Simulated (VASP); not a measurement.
Method: PBEsol GGA, VASP's PBE PAW potentials (set 64) (plane waves; VASP).

Input for VASP

### KPOINTS
```
Regular mesh
0
G
 9 9 5
0 0 0
```

**INCAR**
```
SYSTEM  =  GaN
PREC  =  Accurate; ENCUT  =  520; LREAL  =  F
LASPH  =  T
EDIFF  =  1E-7; NELM  =  100; ALGO  =  Normal
LMAXMIX  =  4
ISMEAR  =  0; SIGMA  =  0.01
GGA  =  PS
ISIF  =  2
LWAVE  =  F; LCHARG  =  F
DIPOL  =  0.123 0.137 0.151
LCALCPOL  =  T
```

File POSCAR:
```
GaN
3.1818630
  1.0000000690   0.0000000000   0.0000000000
 -0.5000000345   0.8660253415   0.0000000000
  0.0000000000   0.0000000000   1.6285130517
Ga N
2 2
direct
  0.6666670000   0.3333330000   0.4806256244
  0.3333330000   0.6666670000   0.9806256244
  0.6666670000   0.3333330000   0.8943743756
  0.3333330000   0.6666670000   0.3943743756
```

POTCAR, in this order: Ga_d N (PBE.64 set). Program: vasp_std.

The resulting files:

OSZICAR:
```
       N       E                     dE             d eps       ncg     rms          rms(c)
DAV:   1     0.272664896071E+03    0.27266E+03   -0.18413E+04  1668   0.304E+03
DAV:   2     0.581886716949E+01   -0.26685E+03   -0.25758E+03  1752   0.528E+02
DAV:   3    -0.283287609419E+02   -0.34148E+02   -0.33669E+02  1824   0.154E+02
DAV:   4    -0.297398844783E+02   -0.14111E+01   -0.14073E+01  2216   0.329E+01
DAV:   5    -0.297608035635E+02   -0.20919E-01   -0.20909E-01  1798   0.369E+00    0.104E+01
DAV:   6    -0.259428269094E+02    0.38180E+01   -0.14196E+01  2922   0.595E+01    0.313E+00
DAV:   7    -0.260196539746E+02   -0.76827E-01   -0.16481E+00  1722   0.104E+01    0.267E+00
DAV:   8    -0.259933479827E+02    0.26306E-01   -0.29657E-01  2694   0.832E+00    0.861E-01
DAV:   9    -0.259706395678E+02    0.22708E-01   -0.11415E-01  2832   0.577E+00    0.296E-01
DAV:  10    -0.259713892160E+02   -0.74965E-03   -0.57390E-03  1774   0.788E-01    0.144E-01
DAV:  11    -0.259713872215E+02    0.19945E-05   -0.58087E-04  2370   0.481E-01    0.278E-02
DAV:  12    -0.259713821588E+02    0.50627E-05   -0.15213E-04  2216   0.947E-02    0.830E-03
DAV:  13    -0.259713831958E+02   -0.10370E-05   -0.19635E-05  2098   0.912E-02    0.625E-03
DAV:  14    -0.259713831884E+02    0.74424E-08   -0.18411E-06  2178   0.295E-02    0.479E-03
DAV:  15    -0.259713830190E+02    0.16942E-06   -0.53510E-07  2070   0.866E-03    0.782E-04
DAV:  16    -0.259713830075E+02    0.11451E-07   -0.60150E-08  1136   0.207E-03
   1 F= -.25971383E+02 E0= -.25971383E+02  d E =-.517424E-69
```

**OUTCAR**
```
------------------------ aborting loop because EDIFF is reached ----------------------------------------
  FORCE on cell =-STRESS in cart. coord.  units (eV):
  Direction    XX          YY          ZZ          XY          YZ          ZX
  --------------------------------------------------------------------------------------
  Total        1.9828733      1.9828727     -1.6165889     -0.0000000     -0.0000000      0.0000000
  in kB       69.9260890     69.9260693    -57.0090605     -0.0000000     -0.0000000      0.0000000
  external PRESSURE =      27.6143659 kB  Pullay stress =       0.0000000 kB
  volume of cell :       45.43
      direct lattice vectors                 reciprocal lattice vectors
     3.181863219  0.000000000  0.000000000     0.314281266  0.181450399  0.000000000
    -1.590931610  2.755573991  0.000000000     0.000000000  0.362900798  0.000000000
     0.000000000  0.000000000  5.181705424     0.000000000  0.000000000  0.192986656
 POSITION                                       TOTAL-FORCE (eV/Angst)
 -----------------------------------------------------------------------------------
      1.59093      0.91852      2.49046        -0.000000     -0.000000      1.253310
     -0.00000      1.83705      5.08131         0.000000     -0.000000      1.253310
      1.59093      0.91852      4.63438        -0.000000      0.000000     -1.253310
     -0.00000      1.83705      2.04353         0.000000     -0.000000     -1.253310
 -----------------------------------------------------------------------------------
    total drift:                               -0.000879      0.000507      0.000115
  FREE ENERGIE OF THE ION-ELECTRON SYSTEM (eV)
  ---------------------------------------------------
  free  energy   TOTEN  =       -25.9713830075 eV

  energy  without entropy=      -25.9713830075  energy(sigma->0) =      -25.97138301

            Ionic dipole moment: p[ion]=(    -6.24282   -13.59049    10.38419 ) |e| Angst

 Total electronic dipole moment: p[elc]=(    -0.00001    -0.00000    -4.74747 ) |e| Angst
```
(Selected blocks of OUTCAR.)

OUTCAR:
```
 val. band max:        5.4915523837   @ k =   0.0000   0.0000   0.0000

 cond. band min:       7.2228024165   @ k =   0.0000   0.0000   0.0000


 Fermi energy:         5.6133537967

 k-point     1 :       0.0000    0.0000    0.0000
  band No.  band energies     occupation
      1     -10.8752      2.00000
      2      -9.9999      2.00000
      3      -8.2164      2.00000
      4      -8.2163      2.00000
      5      -8.1755      2.00000
      6      -8.1755      2.00000
      7      -8.0697      2.00000
      8      -7.9203      2.00000
      9      -7.9203      2.00000
     10      -7.8284      2.00000
     11      -7.8284      2.00000
     12      -6.5451      2.00000
     13      -1.3561      2.00000
     14       4.1811      2.00000
     15       4.1811      2.00000
     16       5.0602      2.00000
     17       5.0602      2.00000
     18       5.4916      2.00000
     19       7.2228      0.00000
     20       9.1776      0.00000
     21      14.4532      0.00000
     22      15.0544      0.00000

 k-point     2 :       0.1111    0.0000    0.0000
  band No.  band energies     occupation
      1     -10.7460      2.00000
      2      -9.9491      2.00000
      3      -8.2142      2.00000
      4      -8.1912      2.00000
      5      -8.1601      2.00000
      6      -8.1463      2.00000
      7      -8.0244      2.00000
      8      -7.9319      2.00000
      9      -7.9222      2.00000
     10      -7.8508      2.00000
     11      -7.8255      2.00000
     12      -6.4764      2.00000
     13      -1.1599      2.00000
     14       3.2487      2.00000
     15       3.9044      2.00000
     16       4.0845      2.00000
     17       4.9039      2.00000
     18       5.4049      2.00000
     19       8.0747      0.00000
     20       9.9361      0.00000
     21      14.0364      0.00000
     22      14.3451      0.00000

 k-point     3 :       0.2222   -0.0000    0.0000
  band No.  band energies     occupation
      1     -10.4200      2.00000
...
```

The structure comes from a computed database's GaN entry (P6_3mc); how it stands against other phases isn't given here. It was relaxed first.
